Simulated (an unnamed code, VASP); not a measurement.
# Cross-check of TePtS between VASP and the unnamed code, part 2 of 3

Wanted: the spread between two codes on one cell, functional and k mesh. The cell is taken from a series of runs on this material, whose earlier steps may have relaxed, scaled, displaced or heated it; both programs get it as it stands.

VASP 6.6.1 and the unnamed code.

So far: Set-up; VASP: zone-centre phonons, PBE, pair 1.

## 3. The unnamed code: zone-centre phonons, PBE, pair 1

Level of this step: the unnamed code beside VASP: Kohn-Sham DFT, plane waves, PBE (unnamed code).

The unnamed code runs on its PAW soft_1 files.

The same cell, functional and mesh now go to the unnamed code, which takes its cutoff from its data sets.

File input.yaml:

```yaml
crystal:
  lattice:
    - [3.8106982977, 0.0, 0.0]
    - [-1.9053491489, 3.2341583014, 0.0]
    - [0.0, 0.0, 30.0]
  atoms:
    - { symbol: Pt, position: [0.0004499356, 0.0008998712, 0.3350942099] }
    - { symbol: S, position: [0.3352626499, 0.6705252998, 0.3752328795] }
    - { symbol: Te, position: [0.6642874145, 0.328574829, 0.2863395772] }
  periodic: [true, true, false]
kpoints:
  mp_grid: { grid: [9, 9, 1] }
hamiltonian:
  xc: pbe
  pseudopotentials: { kind: paw, paw: { folder: soft_1 } }
scf:
  occupations: { method: fixed }
output:
  eigenvalues: true
phonons:
  method: dfpt
```

Run with:

```bash
$ dft run input.yaml --threads 4 --pin off --max-ram 16384MiB --backend cpu --events-out ev --progress --plain --runs-dir out
```

Numbers of over 12 decimals in the logs are rounded to 6 here.

Output:

```text
zone centre: on kpoints.mp_grid the ground state, and the responses unless they are solved on pairs of k-points, stand on 25 of the mesh's 81 k-points, reduced under 2 symmetry operations, with k and −k counted as one. Each operation leaves every solved displacement unchanged or reverses it
Engine: dft, aarch64-unknown-linux-gnu
Pseudopotentials: kind: paw
Pseudopotential: Pt, paw, valence charge 18, recommended cutoff 420 eV (normal), soft_1/Pt.paw
Pseudopotential: S, paw, valence charge 6, recommended cutoff 420 eV (normal), soft_1/S.paw
Pseudopotential: Te, paw, valence charge 16, recommended cutoff 420 eV (normal), soft_1/Te.paw
Functional definition: PBE
  parameter kappa = 0.804
  parameter beta = 0.066725
  exchange = pbe_x(kappa = kappa, mu = beta*pi^2/3)
  correlation = pbe_c(beta = beta)
Crystal: 3 atoms, lattice volume = 369.732 Å³
Basis set: ecut = 420 eV, 7233 PW (Γ), exchange–correlation on 54×54×432 points (8 copies of the dense FFT grid, shifted against one another)
Bands: 24, of which v1, the nominal top of the filled ones, is band 20 counted from 1 (19 counted from 0)
Symmetry: 2 space group operations
k-points: 25 of 81 (time reversal used)
Non-local potential: Pt, projectors of the file, l = 0: 3, l = 1: 2, l = 2: 2, l = 3: 1
Non-local potential: S, projectors of the file, l = 0: 2, l = 1: 2, l = 2: 1
Non-local potential: Te, projectors of the file, l = 0: 2, l = 1: 2, l = 2: 2, l = 3: 1
PAW form: soft (Blöchl's): semilocal exchange-correlation on the pseudo side does not see the compensation charge
PAW one-centre angular grid: Pt, 590 points (default); XC on 64 Gauss nodes
PAW one-centre angular grid: S, 110 points (default); XC on 64 Gauss nodes
PAW one-centre angular grid: Te, 590 points (default); XC on 64 Gauss nodes
Initial density: superposition of atomic densities (neutral atoms: chi_scale 0, normalization atom)
Initial wavefunctions: pseudopotential atomic-orbital guess
Functional: x = pbe(κ = 0.804, μ = 0.219515), c = pbe(β = 0.066725)
SCF iter   1: F=—  HF=-20408.645571 eV  |F-HF|=—  |Δ(HF+E_count)|=         —  Δρ=3.23e-2  dr2=5.95e0  ethr=3.10e-3  ⟨swp⟩=7.4  Hψ=3275  notcnv=0  defer=49
preconditioner: auto → none  [insulator: Δε(μ)=1.400 eV  Ē_g=8.387 eV  n_scr=16 (ndim 8)  ℏωp=9.1 eV  f_vac=0.777  ε∞_Penn≈2.2]
SCF iter   2: F=—  HF=-20413.237334 eV  |F-HF|=—  |Δ(HF+E_count)|=    4.59e0  Δρ=5.12e-2  dr2=7.05e1  ethr=3.10e-3  ⟨swp⟩=6.2  Hψ=2159  notcnv=0  defer=48  recentre
SCF iter   3: F=—  HF=-20408.229195 eV  |F-HF|=—  |Δ(HF+E_count)|=    5.01e0  Δρ=1.79e-2  dr2=5.62e0  ethr=3.10e-3  ⟨swp⟩=6.0  Hψ=2086  notcnv=0  defer=50
SCF iter   4: F=—  HF=-20407.687363 eV  |F-HF|=—  |Δ(HF+E_count)|=   5.42e-1  Δρ=1.16e-2  dr2=4.16e-1  ethr=3.10e-3  ⟨swp⟩=4.2  Hψ=1179  notcnv=0  defer=50
SCF iter   5: F=—  HF=-20407.702034 eV  |F-HF|=—  |Δ(HF+E_count)|=   1.47e-2  Δρ=5.71e-3  dr2=7.83e-1  ethr=1.04e-3  ⟨swp⟩=4.4  Hψ=1296  notcnv=0  defer=50
SCF iter   6: F=—  HF=-20407.642876 eV  |F-HF|=—  |Δ(HF+E_count)|=   5.92e-2  Δρ=2.17e-3  dr2=7.13e-2  ethr=1.04e-3  ⟨swp⟩=2.7  Hψ=841  notcnv=0  defer=50
SCF iter   7: F=—  HF=-20407.641332 eV  |F-HF|=—  |Δ(HF+E_count)|=   1.54e-3  Δρ=8.84e-4  dr2=2.13e-2  ethr=1.78e-4  ⟨swp⟩=2.5  Hψ=904  notcnv=0  defer=50
SCF iter   8: F=—  HF=-20407.640048 eV  |F-HF|=—  |Δ(HF+E_count)|=   1.28e-3  Δρ=4.11e-4  dr2=3.05e-3  ethr=5.32e-5  ⟨swp⟩=2.8  Hψ=815  notcnv=0  defer=50
SCF iter   9: F=—  HF=-20407.639965 eV  |F-HF|=—  |Δ(HF+E_count)|=   8.29e-5  Δρ=1.17e-4  dr2=3.41e-4  ethr=7.63e-6  ⟨swp⟩=3.1  Hψ=1020  notcnv=0  defer=50
SCF iter  10: F=—  HF=-20407.639958 eV  |F-HF|=—  |Δ(HF+E_count)|=   7.77e-6  Δρ=4.91e-5  dr2=9.18e-6  ethr=8.54e-7  ⟨swp⟩=2.4  Hψ=993  notcnv=0  defer=50
SCF iter  11: F=—  HF=-20407.639959 eV  |F-HF|=—  |Δ(HF+E_count)|=   1.42e-6  Δρ=2.56e-5  dr2=5.45e-6  ethr=2.29e-8  ⟨swp⟩=4.0  Hψ=1508  notcnv=0  defer=50
SCF iter  12: F=—  HF=-20407.639959 eV  |F-HF|=—  |Δ(HF+E_count)|=   3.43e-7  Δρ=1.51e-5  dr2=7.88e-6  ethr=1.36e-8  ⟨swp⟩=3.5  Hψ=1241  notcnv=0  defer=50
SCF iter  13: F=—  HF=-20407.639955 eV  |F-HF|=—  |Δ(HF+E_count)|=   4.52e-6  Δρ=6.93e-6  dr2=1.01e-6  ethr=1.36e-8  ⟨swp⟩=1.1  Hψ=604  notcnv=0  defer=50
SCF iter  14: F=—  HF=-20407.640065 eV  |F-HF|=—  |Δ(HF+E_count)|=   1.10e-4  Δρ=1.35e-6  dr2=1.31e-8  ethr=2.54e-9  ⟨swp⟩=2.6  Hψ=869  notcnv=0  defer=49
SCF iter  15: F=—  HF=-20407.640065 eV  |F-HF|=—  |Δ(HF+E_count)|=   4.27e-9  Δρ=4.77e-7  dr2=9.44e-10  ethr=3.27e-11  ⟨swp⟩=3.7  Hψ=1449  notcnv=0  defer=49
SCF iter  16: F=—  HF=-20407.640065 eV  |F-HF|=—  |Δ(HF+E_count)|=  2.91e-11  Δρ=1.84e-7  dr2=7.90e-10  ethr=2.36e-12  ⟨swp⟩=3.6  Hψ=1375  notcnv=0  defer=49
SCF iter  17: F=-20407.640065 eV  HF=-20407.640065 eV  |F-HF|=7.28e-12  |Δ(HF+E_count)|=  1.02e-10  Δρ=6.82e-8  dr2=1.10e-11  ethr=1.00e-12  ⟨swp⟩=22.4  Hψ=7041  notcnv=0
SCF 1 converged in 17 iterations: F = -20407.640065 eV  dr2 = 1.10e-11
  greatest PAW one-centre occupation: 1.000 electrons in one spin orbital (limit 2), on the Pt atom at site 0 (counted from 0), in its partial waves of l = 0
DFPT response loops at Γ: preconditioner auto → none (the input reference at scf.mixing.eps_inf says where Resta's filter doesn't serve); β = 0.50; Broyden in place of MSR1
SCF converged after 17 iterations
Free energy (F): -20407.640065 eV
Harris-Foulkes:  -20407.640065 eV  (|F-HF|=7.28e-12)
Internal energy: -20407.640065 eV  (E = F + TS)
E sigma→0 (E₀):  -20407.640065 eV
Fermi energy:    -5.463968 eV
--- Per-component energies (eV) ---
  E_band       = -1205.166619
  E_kinetic    = 872.576056
  E_local      = -77314.350061  (includes V_loc(G=0)·N_el)
  E_nonlocal   = 303.475290
  E_hartree    = 38055.688997
  E_xc         = -442.782885
  E_vxc        = -454.770301  (∫ρ·V_xc dr)
  E_paw        = -14763.634819  (= ΣΔE_a)
  E_vpaw       = -723.476717  (= ΣTr[D̂ρ^β])
  E_aug_tail   = 0.001192  (compensation charges beyond the density's cutoff)
  E_ewald      = 32881.386166
  E_smearing   = -0.000000  (= −TS)
  E_closure    = -0.000000  (closes the sum)
  Σ components = -20407.640065   (vs F -20407.640065, Δ=0.00e0)
--- Band table (eV; the first three rows and the last of 25) ---
  k-point 0: bands = [... 16 lower, -7.2711, -5.9954, -5.6035, -5.4640, -2.6378 (-2.6378°), -2.6148 (-2.6148°), -1.6112, -0.5804]
  k-point 1: bands = [... 16 lower, -7.4150, -6.1056, -5.6400, -5.5154, -3.4355, -2.8608, -1.3140, -0.2651]
  k-point 2: bands = [... 16 lower, -7.8073, -6.3244, -5.9240, -5.6047, -4.3419, -3.1332, -0.6895, -0.2638]
  k-point 24: bands = [... 16 lower, -8.0128, -7.2647, -7.0284, -5.9066, -4.3794, -3.5806, -0.1605, 0.5793]
  ° read free of the cell's end (the report's vacuum.weakly_bound_levels)
--- Phonons (Γ-DFPT): 9 representative perturbations + reference, on 25 of 81 k-points (Σ response iterations 41) ---
  k mesh reduced under 2 symmetry operations, with k and −k counted as one. Each operation leaves every solved displacement unchanged or reverses it
  ASR residual: 8.664e-5 → 0.000e0 eV/Å²; symmetrization residual: 1.729e-5 eV/Å²
  ASR residual per site (eV/Å²): 1.81e-5 2.78e-5 8.66e-5
  Γ frequencies (cm⁻¹): 0.00 0.00 0.00 167.07 167.77 177.72 243.50 251.48 289.46
  non-analytic LO–TO correction: not included (Born effective charges unavailable; polar crystals: no LO–TO splitting at Γ)
```

Wall time 80 s (4 threads of Arm Neoverse V1, shared host); peak memory 1.3 GiB.

In the SCF lines HF is the Harris–Foulkes energy and dr2 the Hartree energy of the density residual, in eV; the loop may stop once dr2 is under the threshold and the program's other checks hold. Hψ counts applications of the Hamiltonian.

## 4. Differences

Known differences besides the potentials themselves: fixed occupations in the unnamed code, narrow Gaussian smearing in VASP; the unnamed code cuts the interaction across the vacuum, VASP repeats the sheet without a dipole correction; the data sets hold 40 valence electrons in the unnamed code (on its PAW soft_1 files) and 22 in VASP; the cutoff is 420 eV in the unnamed code and 500 eV in VASP. Total energies have different zeros and are not compared.

Compared:

| quantity | unnamed code | VASP | difference |
| --- | --- | --- | --- |
| optical mode 1 (cm⁻¹) | 167.1 | 166.6 | +0.29 % |
| optical mode 2 (cm⁻¹) | 167.8 | 167.3 | +0.31 % |
| optical mode 3 (cm⁻¹) | 177.7 | 177.8 | -0.03 % |
| optical mode 4 (cm⁻¹) | 243.5 | 242.6 | +0.39 % |
| optical mode 5 (cm⁻¹) | 251.5 | 250.4 | +0.42 % |
| optical mode 6 (cm⁻¹) | 289.5 | 289.1 | +0.13 % |

Modes are paired by rising frequency, not by their patterns, so a pair may set unlike modes beside each other; they are those without the splitting of longitudinal modes. Where the cell holds vacuum, a pressure given here is an average over it and none of the material.

## 5. VASP: zone-centre phonons, PBE, pair 2

Second derivatives magnify differences that forces hide, and they need a tight electronic threshold.

File INCAR:

```
SYSTEM = TePtS
PREC = Accurate
ENCUT = 500
EDIFF = 1E-08
NELM = 120
ISMEAR = 0
SIGMA = 0.01
LREAL = .FALSE.
ALGO = Normal
GGA = PE
NBANDS = 17
LASPH = .TRUE.
LORBIT = 11
LWAVE = .FALSE.
LCHARG = .FALSE.
ISIF = 2
IBRION = 8
GGA_COMPAT = .FALSE.
EFERMI = MIDGAP
NELMDL = -8
KPAR = 2
```

File POSCAR:

```
TePtS
1.0
    3.7725913148      0.0000000000      0.0000000000
   -1.8862956574      3.2671599167      0.0000000000
    0.0000000000      0.0000000000     30.0000000000
Pt S Te
1 1 1
Direct
    0.0000000000      0.0000000000      0.3350961842
    0.3333333333      0.6666666667      0.3752280466
    0.6666666667      0.3333333333      0.2863424358
```

File KPOINTS:

```
Automatic mesh
0
Gamma
9 9 1
0 0 0
```

The projector-augmented-wave data sets are Pt, S and Te (PBE family, release 64).

Run with:

```bash
$ mpirun -np 2 vasp_std
```

Output:

```text
[... set-up lines as in an earlier step ...]
 entering main loop
       N       E                     dE             d eps       ncg     rms          rms(c)
DAV:   1     0.168323715978E+03    0.16832E+03   -0.64670E+03   408   0.864E+02
DAV:   2     0.462021360361E+01   -0.16370E+03   -0.15520E+03   697   0.155E+02
DAV:   3    -0.148533293020E+02   -0.19474E+02   -0.19349E+02   508   0.676E+01
DAV:   4    -0.152379853583E+02   -0.38466E+00   -0.38394E+00   583   0.114E+01
[...]
DAV:  30    -0.141968454120E+02   -0.37959E-07    0.19842E-11   366   0.446E-05    0.388E-05
DAV:  31    -0.141968454225E+02   -0.10504E-07    0.22461E-10   428   0.216E-05    0.251E-05
DAV:  32    -0.141968454307E+02   -0.82564E-08    0.25441E-10   385   0.203E-05
   1 F= -.14196845E+02 E0= -.14196845E+02  d E =0.000000E+00
 Linear response reoptimize wavefunctions to high precision
DAV:   1    -0.141968454325E+02   -0.17271E-08    0.27231E-10   437   0.847E-06
DAV:   2    -0.141968454325E+02    0.45475E-11    0.28764E-10   460   0.222E-06
 Linear response DOF=           6
 Linear response progress:
[...]
RMM:   9    -0.398520233917E-01    0.60353E-07   -0.34421E-08  2527   0.110E-04    0.925E-05
RMM:  10    -0.398520060177E-01    0.17374E-07   -0.17699E-08  2512   0.616E-05    0.203E-05
RMM:  11    -0.398520157585E-01   -0.97408E-08   -0.22449E-08  2584   0.226E-05    0.569E-06
 first order change of Fermi-energy   0.18698E-03
 force on displaced ion       3 direction 1 :  -8.491  -0.000  -0.000
 Linear response progress:
  Degree of freedom:   6/  6
       N       E                     dE             d eps       ncg     rms          rms(c)
RMM:   1    -0.794558349065E-01   -0.79456E-01    0.27419E-02   938   0.104E+00
RMM:   2    -0.786826037735E-01    0.77323E-03   -0.13985E-03   671   0.212E-01    0.143E-01
RMM:   3    -0.784915738570E-01    0.19103E-03   -0.15817E-04   713   0.658E-02    0.962E-02
RMM:   4    -0.784132971368E-01    0.78277E-04   -0.13933E-04   741   0.535E-02    0.393E-02
[...]
RMM:  18    -0.784130001474E-01   -0.16660E-07    0.48629E-08   768   0.295E-05    0.346E-06
RMM:  19    -0.784130210771E-01   -0.20930E-07    0.32133E-08   788   0.316E-05    0.338E-06
RMM:  20    -0.784130290799E-01   -0.80027E-08    0.23632E-08   721   0.155E-05    0.234E-06
 first order change of Fermi-energy   0.34735E+00
 force on displaced ion       3 direction 3 :   0.000  -0.000  -9.524
 Linear response finished
```

Parts of OUTCAR (step 5):

```text
  Total        0.5156763      0.5156763     -0.1057870      0.0000000      0.0000000      0.0000000
  in kB        2.2343763      2.2343763     -0.4583652      0.0000000      0.0000000      0.0000000
  external PRESSURE =       1.3367958 kB  Pullay stress =       0.0000000 kB

 POSITION                                       TOTAL-FORCE (eV/Angst)
 -----------------------------------------------------------------------------------
      0.00000      0.00000     10.05289        -0.000000      0.000000     -0.000576
     -0.00000      2.17811     11.25684        -0.000000      0.000000     -0.029718
      1.88630      1.08905      8.59027         0.000000      0.000000      0.030295
 -----------------------------------------------------------------------------------
    total drift:                               -0.000000      0.000000     -0.000505

[... 2 further parts left out ...]
```

## 6. The unnamed code: zone-centre phonons, PBE, pair 2

The same cell, functional and mesh now go to the unnamed code, which takes its cutoff from its data sets.

The cell is taken from a series of runs on this material, whose earlier steps may have relaxed, scaled, displaced or heated it; both programs get it as it stands.

input.yaml, the sections that differ from step 3:

```yaml
crystal:
  lattice:
    - [3.7725913148, 0.0, 0.0]
    - [-1.8862956574, 3.2671599167, 0.0]
    - [0.0, 0.0, 30.0]
  atoms:
    - { symbol: Pt, position: [0.0, 0.0, 0.3350961842] }
    - { symbol: S, position: [0.3333333333, 0.6666666667, 0.3752280466] }
    - { symbol: Te, position: [0.6666666667, 0.3333333333, 0.2863424358] }
  periodic: [true, true, false]
# kpoints, hamiltonian, scf, output, phonons: as in step 3
```

Run with:

```bash
$ dft run input.yaml --threads 4 --pin off --max-ram 16384MiB --backend cpu --events-out ev --progress --plain --runs-dir out
```

Output:

```text
[...]
Crystal: 3 atoms, lattice volume = 369.770 Å³
Basis set: ecut = 420 eV, 7265 PW (Γ), exchange–correlation on 54×54×432 points (8 copies of the dense FFT grid, shifted against one another)
Bands: 24, of which v1, the nominal top of the filled ones, is band 20 counted from 1 (19 counted from 0)
Symmetry: 6 space group operations
k-points: 25 of 81 (irreducible under 2 space group operations, time reversal used)
[...]
k-point 2: bands = [... 16 lower, -7.8406, -6.3476, -5.8598, -5.6405, -4.3554, -3.0985, -0.7049, -0.2162]
  k-point 24: bands = [... 16 lower, -7.9543, -7.2888, -7.0457, -5.8880, -4.3969, -3.5298, -0.2097, 0.5772]
  ° read free of the cell's end (the report's vacuum.weakly_bound_levels)
[...]
ASR residual: 3.308e-4 → 0.000e0 eV/Å²; symmetrization residual: 3.348e-5 eV/Å²
  ASR residual per site (eV/Å²): 3.31e-4 4.52e-5 4.60e-5
  Γ frequencies (cm⁻¹): 0.00 0.00 0.00 167.53 167.53 177.77 247.68 247.68 289.44
[...]
[key lines of the parts left out:]
SCF converged after 16 iterations
Free energy (F): -20407.643875 eV
Fermi energy:    -5.509268 eV
```

It took 55 s on 4 threads of Arm Neoverse V1, shared host; peak memory 1.3 GiB.

## 7. Side by side

What differs besides the data sets and the points named for the pairs above, as far as they apply: the data sets hold 40 valence electrons in the unnamed code (on its PAW soft_1 files) and 22 in VASP. Total energies have different zeros and are not compared.

Compared:

```
                  quantity  unnamed  VASP  difference
optical mode 1 to 2 (cm⁻¹)   167.5  167.0     +0.29 %
     optical mode 3 (cm⁻¹)   177.8  177.8     -0.03 %
optical mode 4 to 5 (cm⁻¹)   247.7  246.7     +0.41 %
     optical mode 6 (cm⁻¹)   289.4  289.1     +0.13 %
```

Modes are paired by rising frequency, not by their patterns, so a pair may set unlike modes beside each other; they are those without the splitting of longitudinal modes. Where the cell holds vacuum, a pressure given here is an average over it and none of the material.

[end of part 2 of 3]

[Lines on the potential files, build, host, timing and source positions are cut from VASP's logs without a mark.]

[Logs are printed without paths, hosts, clocks, repeated set-up lines and the standing remarks that a program may print on its own settings, such as how far it seeks lower states.]

[Hosts, paths, dates, database ids (printed as entryN), source tags and the programs' standing remarks are cut or masked in the printed files.]

[VASP runs that did not converge can be left out without a line of their own.]
